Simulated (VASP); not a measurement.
Consider the following.

```
CeO2
1.0
    1.74449     1.00718     4.04742
   -1.74449     1.00718     4.04742
    0.00000    -2.01436     4.04742
Ce O
1 2
Direct
  0.99604   0.99604   0.99604
  0.76338   0.76338   0.76338
  0.57389   0.57389   0.57389
```

The numbers are results of r2SCAN meta-GGA, VASP's PBE PAW potentials (set 64) (plane waves; VASP 6.6.1), not measurements. Settings: 520 eV cut-off, 8×8×8 Γ-centred mesh, tetrahedra with Blöchl corrections, potentials Ce O.

### Question
Tabulate the total density of states of the upper valence band (states/eV per cell) against energy (eV; zero at the valence-band maximum or, without a gap, the Fermi level).

### Answer

```
E (eV) | DOS (states/eV)
    -9.92 |  0.00
    -9.66 |  0.00
    -9.49 |  0.00
    -9.23 |  0.00
    -9.05 |  0.00
    -8.79 |  0.00
    -8.53 |  0.00
    -8.36 |  0.00
    -8.10 |  0.00
    -7.93 |  0.00
    -7.67 |  0.00
    -7.41 |  0.00
    -7.24 |  0.00
    -6.98 |  0.00
    -6.80 |  0.00
    -6.54 |  0.00
    -6.37 |  0.00
    -6.11 |  0.00
    -5.85 |  0.00
    -5.68 |  0.00
    -5.42 |  0.00
    -5.25 |  0.00
    -4.99 | # 0.29
    -4.73 | ## 0.84
    -4.55 | ### 1.14
    -4.30 | ######## 3.56
    -4.12 | ##### 2.16
    -3.86 | ##### 2.23
    -3.60 | ###### 2.79
    -3.43 | ########### 4.87
    -3.17 | ####### 2.95
    -3.00 | ###### 2.68
    -2.74 | ###### 2.74
    -2.48 | ######### 4.11
    -2.31 | ###### 2.80
    -2.05 | ########## 4.32
    -1.87 | ######### 3.84
    -1.61 | #### 1.77
    -1.35 | #### 1.72
    -1.18 | ### 1.54
    -0.92 | ### 1.51
    -0.75 | ##### 2.03
    -0.49 | ###### 2.57
    -0.23 | ### 1.21
    -0.06 | # 0.24
     0.20 |  0.00
```
The conduction band is left out, since the run's 16 bands for 24 electrons are too few to hold the whole empty Ce 4f shell. Within 2 eV below the valence-band maximum the largest weight inside VASP's projection spheres is O p, then Ce f.

The structure was generated: CeO2 was put into the 3R-MoS2 type (R3m), which need not be its known phase. It was relaxed first, which changed the volume by -11 %. The run is not spin-polarised, so no magnetic state was tried.
